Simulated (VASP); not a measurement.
# LaBi (Pm-3m) in VASP: single point with r2SCAN

Aim: the single point of LaBi with r2SCAN.

All numbers are computed with VASP 6.6.1; they aren't measurements. Logs are shortened: lines on timing, memory, paths and dates and some standing lists are left out, and cuts for length are marked.

## (1) The cell of the first run

Symmetry: Pm-3m, No. 221, cubic system. Conventional cell: a = 4.049 Å, b = 4.049 Å, c = 4.049 Å, α = 90.00°, β = 90.00°, γ = 90.00°. La (site symmetry m-3m) has 8 Bi at 3.51 Å and 6 La at 4.05 Å within 4.6 Å. Within 4.6 Å of Bi (site symmetry m-3m) lie 8 La at 3.51 Å and 6 Bi at 4.05 Å.

## (2) Single point, r2SCAN

Contents of POSCAR:

```
LaBi
1.0
    4.0486208702      0.0000000000      0.0000000000
    0.0000000000      4.0486208702      0.0000000000
    0.0000000000      0.0000000000      4.0486208702
La Bi
1 1
Direct
    0.0000000000      0.0000000000      0.0000000000
    0.5000000000      0.5000000000      0.5000000000
```

Contents of INCAR.step1:

```
  PREC = Accurate
  ENCUT = 550
  ISMEAR = -1
  SIGMA = 0.02
  LREAL = F
  LASPH = T
  NELM = 200
  NBANDS = 20
  GGA = PE
  ALGO = Normal
  EDIFF = 1E-5
  LWAVE = T
  LCHARG = F
  GGA_COMPAT = F
  LMAXMIX = 6
```

Contents of INCAR.step2:

```
  PREC = Accurate
  ENCUT = 550
  EDIFF = 1E-6
  ISMEAR = -1
  SIGMA = 0.02
  LREAL = F
  LASPH = T
  NELM = 200
  ALGO = Normal
  ISIF = 2
  LWAVE = F
  LCHARG = T
  METAGGA = R2SCAN
  LMIXTAU = T
  LELF = T
  LVHAR = T
  NBANDS = 20
  ISTART = 1
  GGA_COMPAT = F
  LMAXMIX = 6
```

Contents of KPOINTS:

```
Automatic mesh
0
Gamma
  4 4 4
```

Potentials or basis: VASP PAW PBE potentials, release 64 (La, Bi_d).

The run is started by

```sh
$ cat potpaw_PBE.64/La/POTCAR potpaw_PBE.64/Bi_d/POTCAR > POTCAR
$ cp INCAR.step1 INCAR
$ mpirun -np 1 vasp_std > vasp.out
$ cp INCAR.step2 INCAR
$ mpirun -np 1 vasp_std > vasp.out
```

OUTCAR:

```text
PREC = Accurate
   ENCUT = 550
   EDIFF = 1E-6
   ISMEAR = -1
   LREAL = F
   LASPH = T
   NELM = 200
   ISIF = 2
   METAGGA = R2SCAN
   ISTART = 1

 ion  position               nearest neighbor table
   1  0.000  0.000  0.000-   2 3.51   2 3.51   2 3.51   2 3.51   2 3.51   2 3.51   2 3.51   2 3.51

   2  0.500  0.500  0.500-   1 3.51   1 3.51   1 3.51   1 3.51   1 3.51   1 3.51   1 3.51   1 3.51

  LATTYP: Found a simple cubic cell.
 ALAT       =     4.0486208702

  Lattice vectors:

 A1 = (   4.0486208702,   0.0000000000,   0.0000000000)
 A2 = (   0.0000000000,   4.0486208702,   0.0000000000)
 A3 = (   0.0000000000,   0.0000000000,   4.0486208702)

Analysis of symmetry for initial positions (statically):
=====================================================================
 Subroutine PRICEL returns:
 Original cell was already a primitive cell.

 Routine SETGRP: Setting up the symmetry group for a
 simple cubic supercell.

 Subroutine GETGRP returns: Found 48 space group operations
 (whereof 48 operations were pure point group operations)
 out of a pool of 48 trial point group operations.

The static configuration has the point symmetry O_h .

Analysis of symmetry for dynamics (positions and initial velocities):
=====================================================================
 Subroutine PRICEL returns:
 Original cell was already a primitive cell.

 Routine SETGRP: Setting up the symmetry group for a
 simple cubic supercell.

 Subroutine GETGRP returns: Found 48 space group operations
 (whereof 48 operations were pure point group operations)
 out of a pool of 48 trial point group operations.

The dynamic configuration has the point symmetry O_h .

 Subroutine INISYM returns: Found 48 space group operations
 (whereof 48 operations are pure point group operations),
 and found     1 'primitive' translations

----------------------------------------------------------------------------------------

                                     Primitive cell

  volume of cell :      66.3623

  direct lattice vectors                    reciprocal lattice vectors
     4.048620870  0.000000000  0.000000000     0.246997689  0.000000000  0.000000000
     0.000000000  4.048620870  0.000000000     0.000000000  0.246997689  0.000000000
     0.000000000  0.000000000  4.048620870     0.000000000  0.000000000  0.246997689

  length of vectors
[... 62 lines left out ...]
   LNONCOLLINEAR =      F non collinear calculations
   LSORBIT =      F    spin-orbit coupling
   LASPH  =      T    aspherical Exc in radial PAW
   ENCUT  =  550.0 eV  40.42 Ry    6.36 a.u.   7.74  7.74  7.74*2*pi/ulx,y,z
   NELM   =    200;   NELMIN=  2; NELMDL=  0     # of ELM steps
   EDIFF  = 0.1E-05   stopping-criterion for ELM
   LREAL  =      F    real-space projection
   EDIFFG = 0.1E-04   stopping-criterion for IOM
   NSW    =      0    number of steps for IOM
   IBRION =     -1    ionic relax: 0-MD 1-quasi-New 2-CG
   NFREE  =      0    steps in history (QN), initial steepest desc. (CG)
   ISIF   =      2    stress and relaxation
   ISYM   =      2    0-nonsym 1-usesym 2-fastsym
   POTIM  = 0.5000    time-step for ionic-motion
   TEBEG  =    0.0;   TEEND  =   0.0 temperature during run
   PSTRESS=    0.0 pullay stress
   NELECT =      26.0000    total number of electrons
   NUPDOWN=      -1.0000    fix difference up-down
   EMIN   =  10.00;   EMAX   =-10.00  energy-range for DOS
   EFERMI =   0.00;   METHOD = LEGACY
   ISMEAR =    -1;   SIGMA  =   0.02  broadening in eV -4-tet -1-fermi 0-gaus
   EFERMI_NEDOS =   21; number of points for ismear=-14 and -15
   IALGO  =     38    algorithm
   IMIX   =      4    mixing-type and parameters
     AMIX     =   0.40;   BMIX     =  1.00
     AMIX_MAG =   1.60;   BMIX_MAG =  1.00
  volume/ion in A,a.u.               =      33.18       223.92
  Fermi-wavevector in a.u.,A,eV,Ry     =   1.197914  2.263729 19.524320  1.434997
  Thomas-Fermi vector in A             =   2.333816
   LORBIT       =      0    0 simple, 1 ext, 2 COOP (PROOUT), +10 PAW based schemes
   METAGGA = R2SCAN    functional components
   LHFCALC =     F    Hartree Fock is set to
   AEXX    =    0.0000 exact exchange contribution
   IVDW    =     0    specifies the selected vdW correction
   LEPSILON=     F    determine dielectric tensor
   LRPA    =     F    only Hartree local field effects (RPA)
 non-spin polarized calculation
  energy-cutoff  :      550.00
  volume of cell :       66.36
 maximum number of plane-waves:      1956
 NGX is ok and might be reduce to    32
   NGX = 15   NGY = 15   NGZ = 15

 number of electron      26.0000011 magnetization

 Free energy of the ion-electron system (eV)
  ---------------------------------------------------
  ext. energy  EPLUGINS =         0.00000000
  ---------------------------------------------------
  free energy    TOTEN  =       -90.24504583 eV

  energy without entropy =      -90.24125336  energy(sigma->0) =      -90.24314960

 E-fermi :   7.9824     XC(G=0): -10.5947

 val. band max:        7.9587385242   @ k =   0.2500   0.0000   0.0000
 cond. band min:       8.1172975579   @ k =   0.5000   0.5000   0.0000
 fundamental gap:      0.1585590336
 Fermi energy:         7.9823606211

 k-point     1 :       0.0000    0.0000    0.0000
  band No.  band energies     occupation
      1     -26.2920      2.00000
      2     -14.3138      2.00000
      3     -14.3138      2.00000
      4     -14.3025      2.00000
      5     -14.3025      2.00000
      6     -14.3025      2.00000
[... 219 lines left out ...]
     19      10.2561      0.00000
     20      10.2743      0.00000

------------------------ aborting loop because EDIFF is reached ----------------------------------------

  FORCE on cell =-STRESS in cart. coord.  units (eV):
  Direction    XX          YY          ZZ          XY          YZ          ZX
  --------------------------------------------------------------------------------------
  -------------------------------------------------------------------------------------
  Total       -0.1733832     -0.1733832     -0.1733832     -0.0000000      0.0000000      0.0000000
  in kB       -4.1859712     -4.1859712     -4.1859712     -0.0000000      0.0000000      0.0000000
  external PRESSURE =      -4.1859712 kB  Pullay stress =       0.0000000 kB

 VOLUME and BASIS-vectors are now :
 -----------------------------------------------------------------------------
  energy-cutoff  :      550.00
  volume of cell :       66.36
      direct lattice vectors                 reciprocal lattice vectors
     4.048620870  0.000000000  0.000000000     0.246997689  0.000000000  0.000000000
     0.000000000  4.048620870  0.000000000     0.000000000  0.246997689  0.000000000
     0.000000000  0.000000000  4.048620870     0.000000000  0.000000000  0.246997689

 POSITION                                       TOTAL-FORCE (eV/Angst)
 -----------------------------------------------------------------------------------
      0.00000      0.00000      0.00000         0.000000      0.000000      0.000000
      2.02431      2.02431      2.02431         0.000000      0.000000      0.000000
 -----------------------------------------------------------------------------------
    total drift:                               -0.000000      0.000000     -0.000000

  FREE ENERGIE OF THE ION-ELECTRON SYSTEM (eV)
  ---------------------------------------------------
  free  energy   TOTEN  =       -90.2450458294 eV

  energy  without entropy=      -90.2412533641  energy(sigma->0) =      -90.24314960
```

OUTCAR.step1:

```text
PREC = Accurate
   ENCUT = 550
   ISMEAR = -1
   LREAL = F
   LASPH = T
   NELM = 200
[... 433 lines left out ...]
 -----------------------------------------------------------------------------------
      0.00000      0.00000      0.00000         0.000000      0.000000      0.000000
      2.02431      2.02431      2.02431         0.000000      0.000000      0.000000
 -----------------------------------------------------------------------------------
    total drift:                                0.000000      0.000000     -0.000000

  FREE ENERGIE OF THE ION-ELECTRON SYSTEM (eV)
  ---------------------------------------------------
  free  energy   TOTEN  =       -10.4301710993 eV

  energy  without entropy=      -10.4223531242  energy(sigma->0) =      -10.42626211
```

Run time: 90 s. Hardware: 1 thread of Intel Xeon (Emerald Rapids), shared host; peak memory 0.19 GiB.

Results:

| Property | Result |
| --- | --- |
| Free energy | -90.2450 eV |
| Pressure | -0.4 GPa |
| Band gap on the k mesh | zero (bands 13 and 14 overlap by 0.42 eV) |

Levels at points of the mesh, in eV from the Fermi level:
```tsv
k point	band 9	band 10	band 11	band 12	band 13	band 14	band 15	band 16	band 17	band 18
(0.00, 0.00, 0.00)	-17.39	-11.33	-0.27	-0.27	0.40	0.40	0.40	2.05	2.05	2.05
(0.50, 0.00, 0.00)	-17.33	-10.24	-4.07	-0.63	-0.63	0.30	1.75	1.95	2.06	2.06
(0.50, 0.50, 0.00)	-17.31	-10.32	-2.13	-2.13	0.13	0.83	1.98	1.98	2.03	2.03
(0.50, 0.50, 0.50)	-17.62	-9.57	-3.50	-3.50	-3.50	2.04	2.04	2.04	2.27	2.27
```

Caveat: the k points lie up to 0.39 Å⁻¹ apart; the structure was generated, so it needn't be the stable form of LaBi; the PAW data sets were made with another functional, which shifts forces and pressure a little; spin-orbit coupling is left out, which moves the levels of the heavy elements.

The gap in the log of VASP goes by the Fermi energy; the results here count the filled bands.